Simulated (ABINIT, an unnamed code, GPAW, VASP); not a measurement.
One structure in several programs: BaO (Fm-3m, 2 atoms in the cell)

Self-consistent single point, at a second geometry (lattice scaled by 0.98). First geometry:

```
BaO
1.0
    0.00000     2.77000     2.77000
    2.77000     0.00000     2.77000
    2.77000     2.77000     0.00000
Ba O
1 1
Direct
  0.00000   0.00000   0.00000
  0.50000   0.50000   0.50000
```

Shared settings, as the unnamed code writes them: kpoints.mp_grid.grid = 8 8 8; scf.occupations.method = fermi_dirac; scf.occupations.width = 0.01 eV. Potentials and cutoffs stand in the table.

```
code                                           model  ΔF from the first geometry (meV/atom)  gap on the mesh (eV)   cutoff
------  --------------------------------------------  -------------------------------------  --------------------  -------
unnamed                       PBE, default PAW files                                   29.5                 1.822  default
GPAW    PBE, GPAW PAW datasets PBE (gpaw-data 1.0.1)                                   39.8                 1.774   900 eV
VASP         PBE, VASP's PBE PAW potentials (set 64)                                      –                 1.756   400 eV
ABINIT                   PBE, PAW (JTH v2.0 PBE PAW)                                   41.4                 1.768    24 Ha
```

A dash marks a value that a program does not give, or that is left out as unsure.

Gaps are read on the mesh.

The spread over the programs that give each value: ΔF from the first geometry within 11.9 meV/atom; gap on the mesh within 0.066 eV.

The starting cell has typed, rounded lattice constants, without a prior relaxation at this level. For this run, on top of that: lattice scaled by 0.98.

Left out of this page: Quantum ESPRESSO, CP2K, Elk, FLEUR and SIESTA (not drawn, or without a comparable value).

Keys are those of the unnamed code.
